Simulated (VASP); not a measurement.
**FePb with LDA: from relaxation to properties**

Aim: relax FePb, then compute properties on the relaxed cell. The steps: rough relaxation of the start cell, relaxing cell and atoms (LDA), second relaxation, density, ELF and potential (LDA), band structure (LDA), total and projected DOS (LDA), zone-centre phonons (LDA), volume scan with LDA and fit for LDA. The cell is invented: it takes the structure of a Materials Project entry for MgZr (space group 221 there), with all of its atoms replaced by other elements, volume scaled by an estimate. It may not be a known or stable phase.

Method: LDA, spin-polarised from a ferromagnetic start (one magnetic atom a cell); plane waves and PAW (Pb_d, Fe), in the first sound run; inputs show where later runs differ, in VASP 6.6.1.

**1. The structure**

Before any relaxation, the start is as follows. Symmetry: Pm-3m, No. 221, cubic system. Conventional cell: a = 3.352 Å, b = 3.352 Å, c = 3.352 Å, α = 90.00°, β = 90.00°, γ = 90.00°. Nearest to Pb lie 8 Fe at 2.90 Å. Fe has 8 Pb at 2.90 Å nearest. It derives from MgZr. it takes the structure of a Materials Project entry for MgZr (space group 221 there), with all of its atoms replaced by other elements, volume scaled by an estimate. Farther neighbours are not listed.

Structure file:

```xyz
2
Lattice="3.3522 0.0000 0.0000 0.0000 3.3522 0.0000 0.0000 0.0000 3.3522" Properties=species:S:1:pos:R:3 pbc="T T T"
Pb    1.6761    1.6761    1.6761
Fe    0.0000    0.0000    0.0000
```

**2. Rough relaxation of the start cell**

The start is only an estimate, so a cheap relaxation brings it near a minimum before any careful run. LDA, the lowest rung, knows the local density alone.

INCAR

```
SYSTEM = FePb
PREC = Normal
ENCUT = 400
EDIFF = 1E-05
NELM = 60
ISMEAR = 1
SIGMA = 0.2
LREAL = .FALSE.
ALGO = Fast
GGA = CA
NBANDS = 18
ISPIN = 2
MAGMOM = 0 3
LMAXMIX = 4
LORBIT = 11
LWAVE = .FALSE.
LCHARG = .FALSE.
IBRION = 2
NSW = 40
ISIF = 3
EDIFFG = -0.04
```

POSCAR

```
FePb
1.0
    3.3521970000      0.0000000000      0.0000000000
    0.0000000000      3.3521970000      0.0000000000
    0.0000000000      0.0000000000      3.3521970000
Pb Fe
1 1
Direct
    0.5000000000      0.5000000000      0.5000000000
    0.0000000000      0.0000000000      0.0000000000
```

KPOINTS

```
Automatic mesh
0
Gamma
5 5 5
0 0 0
```

PAW data sets: Pb_d and Fe (LDA family, release 64).

The run is started by

```bash
> mpirun -np 1 vasp_std
```

Output:

```text
[banner, memory and clock lines left out]
running    1 mpi-ranks, on    1 nodes
 distrk:  each k-point on    1 cores,    1 groups
 distr:  one band on    1 cores,    1 groups

 POSCAR found type information on POSCAR PbFe
 POSCAR found :  2 types and       2 ions
 LDA part: xc-table for (Slater(with rela. corr.)+CA(PZ))
 , standard interpolation
 POSCAR, INCAR and KPOINTS ok, starting setup
 FFT: planning ... GRIDC
 FFT: planning ... GRID_SOFT
 FFT: planning ... GRID
 WAVECAR not read
 entering main loop
       N       E                     dE             d eps       ncg     rms          rms(c)
DAV:   1     0.175244790274E+03    0.17524E+03   -0.91302E+03   728   0.128E+03
DAV:   2    -0.303173656157E+01   -0.17828E+03   -0.17273E+03   722   0.326E+02
DAV:   3    -0.127427653856E+02   -0.97110E+01   -0.96017E+01   852   0.973E+01
DAV:   4    -0.129546821807E+02   -0.21192E+00   -0.21175E+00   872   0.152E+01
DAV:   5    -0.129627763267E+02   -0.80941E-02   -0.80935E-02   924   0.269E+00    0.914E+00
RMM:   6    -0.148361534642E+02   -0.18734E+01   -0.11264E+01   720   0.330E+01    0.214E+01
RMM:   7    -0.120650614642E+02    0.27711E+01   -0.38569E+00   720   0.218E+01    0.244E+00
RMM:   8    -0.120640222747E+02    0.10392E-02   -0.58405E-02   734   0.230E+00    0.742E-01
RMM:   9    -0.120607904935E+02    0.32318E-02   -0.14982E-02   751   0.937E-01    0.337E-01
RMM:  10    -0.120595842382E+02    0.12063E-02   -0.39779E-03   821   0.711E-01    0.115E-01
RMM:  11    -0.120594827429E+02    0.10150E-03   -0.10914E-03   849   0.305E-01    0.595E-02
RMM:  12    -0.120594381684E+02    0.44574E-04   -0.16196E-04   847   0.145E-01    0.295E-02
RMM:  13    -0.120594351366E+02    0.30318E-05   -0.52372E-05   655   0.917E-02
   1 F= -.12059435E+02 E0= -.12058737E+02  d E =-.120594E+02  mag=     2.2581
 curvature:   0.00 expect dE= 0.000E+00 dE for cont linesearch  0.000E+00
 trial: gam= 0.00000 g(F)=  0.000E+00 g(S)=  0.264E+00 ort = 0.000E+00 (trialstep = 0.100E+01)
 search vector abs. value=  0.264E+00
 bond charge predicted
       N       E                     dE             d eps       ncg     rms          rms(c)
DAV:   1    -0.176959323661E+02   -0.56365E+01   -0.12153E+02   786   0.176E+02    0.170E+01
RMM:   2    -0.158470065104E+02    0.18489E+01   -0.21473E+01   720   0.684E+01    0.199E+01
RMM:   3    -0.124913273625E+02    0.33557E+01   -0.74280E+00   723   0.321E+01    0.721E+00
RMM:   4    -0.120938333552E+02    0.39749E+00   -0.98496E-01   739   0.125E+01    0.203E+00
RMM:   5    -0.121165504619E+02   -0.22717E-01   -0.21190E-01   763   0.445E+00    0.163E+00
RMM:   6    -0.121184489252E+02   -0.18985E-02   -0.45522E-02   834   0.184E+00    0.569E-01
RMM:   7    -0.121186343251E+02   -0.18540E-03   -0.10153E-02   851   0.886E-01    0.203E-01
RMM:   8    -0.121188383685E+02   -0.20404E-03   -0.26150E-03   865   0.406E-01    0.125E-01
RMM:   9    -0.121189056256E+02   -0.67257E-04   -0.53819E-04   840   0.167E-01    0.586E-02
RMM:  10    -0.121188949909E+02    0.10635E-04   -0.82873E-05   685   0.828E-02    0.163E-02
RMM:  11    -0.121188950441E+02   -0.53225E-07   -0.32102E-05   571   0.416E-02
   2 F= -.12118895E+02 E0= -.12119304E+02  d E =-.594599E-01  mag=     2.0506
[...]
3 F= -.12147513E+02 E0= -.12147709E+02  d E =-.880784E-01  mag=     2.2329
 curvature:  -0.32 expect dE=-0.169E-03 dE for cont linesearch -0.169E-03
 ZBRENT: interpolating
 opt :   0.6177  next Energy=   -12.147676 (dE=-0.882E-01)
 bond charge predicted
       N       E                     dE             d eps       ncg     rms          rms(c)
DAV:   1    -0.121517754617E+02   -0.42624E-02   -0.10141E-01   848   0.581E+00    0.465E-01
RMM:   2    -0.121505394372E+02    0.12360E-02   -0.14614E-02   720   0.171E+00    0.544E-01
RMM:   3    -0.121479243040E+02    0.26151E-02   -0.46838E-03   721   0.935E-01    0.164E-01
RMM:   4    -0.121476491891E+02    0.27511E-03   -0.89084E-04   740   0.406E-01    0.377E-02
RMM:   5    -0.121476622593E+02   -0.13070E-04   -0.19288E-04   770   0.122E-01    0.138E-02
RMM:   6    -0.121476605414E+02    0.17179E-05   -0.29126E-05   529   0.543E-02
   4 F= -.12147661E+02 E0= -.12148000E+02  d E =-.882254E-01  mag=     2.2401
 curvature:  -0.31 expect dE=-0.755E-05 dE for cont linesearch -0.755E-05
 trial: gam= 0.00000 g(F)=  0.453E-66 g(S)=  0.244E-04 ort =-0.254E-02 (trialstep = 0.924E+00)
 search vector abs. value=  0.244E-04
 reached required accuracy - stopping structural energy minimisation
```

Wall time 18 s (1 MPI rank of AMD EPYC 7R43, shared host); peak memory 0.09 GiB.

The logs omit lines about the potential files and the build; timing stands in the text.

From OUTCAR (step 2):

```text
ion  position               nearest neighbor table
   1  0.500  0.500  0.500-   2 2.90   2 2.90   2 2.90   2 2.90   2 2.90   2 2.90   2 2.90   2 2.90

  LATTYP: Found a simple cubic cell.
 ALAT       =     3.3521970000

 Subroutine GETGRP returns: Found 48 space group operations
 (whereof 48 operations were pure point group operations)

The static configuration has the point symmetry O_h .

 Found     10 irreducible k-points:

   k-points           NKPTS =     10   k-points in BZ     NKDIM =     10   number of bands    NBANDS=     18

   dimension x,y,z NGX =    16 NGY =   16 NGZ =   16
   dimension x,y,z NGXF=    32 NGYF=   32 NGZF=   32

   ENCUT  =  400.0 eV  29.40 Ry    5.42 a.u.   5.47  5.47  5.47*2*pi/ulx,y,z

   NELECT =      22.0000    total number of electrons

 k-points in reciprocal lattice and weights: Automatic mesh
   0.00000000  0.00000000  0.00000000       0.008
   0.20000000  0.00000000  0.00000000       0.048
   0.40000000  0.00000000  0.00000000       0.048
   0.20000000  0.20000000  0.00000000       0.096
   0.40000000  0.20000000  0.00000000       0.192
   0.40000000  0.40000000  0.00000000       0.096
   0.20000000  0.20000000  0.20000000       0.064
   0.40000000  0.20000000  0.20000000       0.192
   0.40000000  0.40000000  0.20000000       0.192
   0.40000000  0.40000000  0.40000000       0.064

 average (electrostatic) potential at core
       1 -88.3645       2 -40.6518

 E-fermi :   8.8778

 spin component 1
 k-point     1 :       0.0000    0.0000    0.0000
  band No.  band energies     occupation
    ...
      7       6.2588      1.00000
      8       6.2588      1.00000
      9       7.3304      1.00000
     10       7.3304      1.00000
     11       7.3304      1.00000
     12      11.5238     -0.00000
     13      11.5238     -0.00000
     14      11.5238     -0.00000
     15      14.7559      0.00000
     16      18.0897      0.00000
    ...

 k-point     2 :       0.2000    0.0000    0.0000
  band No.  band energies     occupation
    ...
      8       6.2472      1.00000
      9       6.9860      1.00000
     10       6.9860      1.00000
     11       7.3034      1.00000
     12       8.5756      1.02716
     13      12.6416     -0.00000
     14      12.6416     -0.00000
     15      16.0778      0.00000
     16      18.2815      0.00000
     17      21.2502      0.00000
    ...

 k-point     3 :       0.4000    0.0000    0.0000
  band No.  band energies     occupation
    ...
      8       6.2282      1.00000
      9       6.5753      1.00000
     10       6.5753      1.00000
     11       7.2598      1.00000
     12       7.8080      1.00000
     13      15.1710      0.00000
     14      15.1710      0.00000
     15      16.9272      0.00000
     16      18.9417      0.00000
     17      19.5086      0.00000
    ...

 k-point     4 :       0.2000    0.2000    0.0000
  band No.  band energies     occupation
    ...
      7       5.8861      1.00000
      8       6.0521      1.00000
      9       6.6343      1.00000
     10       6.9089      1.00000
     11       7.2338      1.00000
     12       9.3603     -0.00170
     13       9.4269     -0.00036
     14      13.4998      0.00000
     15      17.3886      0.00000
     16      18.6387      0.00000
    ...

 k-point     5 :       0.4000    0.2000    0.0000
  band No.  band energies     occupation
    ...
      8       6.2509      1.00000
      9       6.5006      1.00000
     10       6.7409      1.00000
     11       7.1939      1.00000
     12       7.8707      1.00000
     13      11.0909     -0.00000
     14      14.9477      0.00000
     15      15.6204      0.00000
     16      18.1719      0.00000
     17      19.9026      0.00000
    ...

 k-point     6 :       0.4000    0.4000    0.0000
  band No.  band energies     occupation
    ...
      9       6.5698      1.00000
     10       6.9942      1.00000
     11       7.0996      1.00000
     12       7.7959      1.00000
     13       8.7352      0.96433
     14      11.4622     -0.00000
     15      16.6839      0.00000
     16      18.6822      0.00000
     17      19.4643      0.00000
     18      20.0466      0.00000

  Total        0.0183794      0.0183794      0.0183794     -0.0000000      0.0000000     -0.0000000
  in kB        0.8525179      0.8525179      0.8525179     -0.0000000      0.0000000     -0.0000000
  external PRESSURE =       0.8525179 kB  Pullay stress =       0.0000000 kB

  energy-cutoff  :      400.00
  volume of cell :       34.54
      direct lattice vectors                 reciprocal lattice vectors
     3.256711503  0.000000000  0.000000000     0.307058209 -0.000000000  0.000000000
     0.000000000  3.256711503  0.000000000     0.000000000  0.307058209  0.000000000
    -0.000000000  0.000000000  3.256711503    -0.000000000 -0.000000000  0.307058209

 POSITION                                       TOTAL-FORCE (eV/Angst)
 -----------------------------------------------------------------------------------
      1.62836      1.62836      1.62836         0.000000      0.000000      0.000000
      0.00000      0.00000      0.00000        -0.000000      0.000000      0.000000
 -----------------------------------------------------------------------------------
    total drift:                                0.000000      0.000000      0.000000

  FREE ENERGIE OF THE ION-ELECTRON SYSTEM (eV)
  ---------------------------------------------------
  free  energy   TOTEN  =       -12.1476605414 eV

  energy  without entropy=      -12.1486783836  energy(sigma->0) =      -12.14799982

 reached required accuracy - stopping structural energy minimisation

 total charge
# of ion       s       p       d       tot
------------------------------------------
    1        1.290   1.048   9.848  12.185
    2        0.343   0.307   6.392   7.043
--------------------------------------------------
tot          1.634   1.354  16.240  19.228

 magnetization (x)
# of ion       s       p       d       tot
------------------------------------------
    1        0.030  -0.064   0.005  -0.029
    2        0.019   0.011   2.235   2.264
--------------------------------------------------
tot          0.049  -0.053   2.240   2.235

[... 6 further parts left out ...]
```

The cell holds one magnetic atom, so no antiferromagnetic order fits into it. The k-mesh is coarse for a metal. This relaxation is a rough one on cheap settings, only to bring the start near its minimum. After so large a change of volume the plane waves of the start cell no longer fit, so the final stress carries a basis-set error. The run keeps the 48 symmetry operations of its start, so it cannot find a distortion of lower symmetry.

The steps of the relaxation:

```csv
step,energy less that of the first step (eV),largest force (eV/Å),pressure (GPa),volume (Å³)
1,0.0000,0.0000,-8.13,37.67
2,-0.0595,0.0000,5.26,32.70
3,-0.0881,0.0000,0.40,34.41
4,-0.0882,0.0000,0.09,34.54
```

```csv
"conventional cell, symmetrised",before,after,change
a (Å),3.352,3.257,-2.8 %
b (Å),3.352,3.257,-2.8 %
c (Å),3.352,3.257,-2.8 %
volume (Å³/atom),18.83,17.27,-8.3 %
```

The relaxed structure:

```xyz
2
Lattice="3.2567 0.0000 0.0000 0.0000 3.2567 0.0000 0.0000 0.0000 3.2567" Properties=species:S:1:pos:R:3 pbc="T T T"
Pb    1.6284    1.6284    1.6284
Fe    0.0000    0.0000    0.0000
```

This step gave:

| Item | Value |
| --- | --- |
| electrons | 22 |
| bands | 18 |
| irreducible k-points | 10 |
| symmetry operations | 48 |
| free energy (TOTEN) | -12.15 eV |
| energy at zero smearing | -12.15 eV |
| Fermi energy | 8.878 eV |
| pressure | 0.08525 GPa |
| moment of the cell, from the last line of the log | 2.240 μB |
| metallic | yes |
| SCF cycles over all ionic steps | 39 |

Spin moment in the PAW sphere by atom:

```csv
atom,spin moment in the PAW sphere (μB)
Pb1,-0.03
Fe2,2.26
```

It ends with forces that vanish by symmetry and a pressure of 0.09 GPa.

(Part 1 of 5 ends here.)

[Lines on the potential files, build, host, timing and source positions are cut from VASP's logs without a mark.]

[Logs are printed without paths, hosts, clocks, repeated set-up lines and the standing remarks that a program may print on its own settings, such as how far it seeks lower states.]

[Hosts, paths, dates, database ids (printed as entryN), source tags and the programs' standing remarks are cut or masked in the printed files.]

[A measured line is paired with the nearest computed mode of its activity, which favours agreement.]

[In band tables of VASP the shares of atoms and orbitals are scaled to a sum of 1 inside the atoms' spheres.]
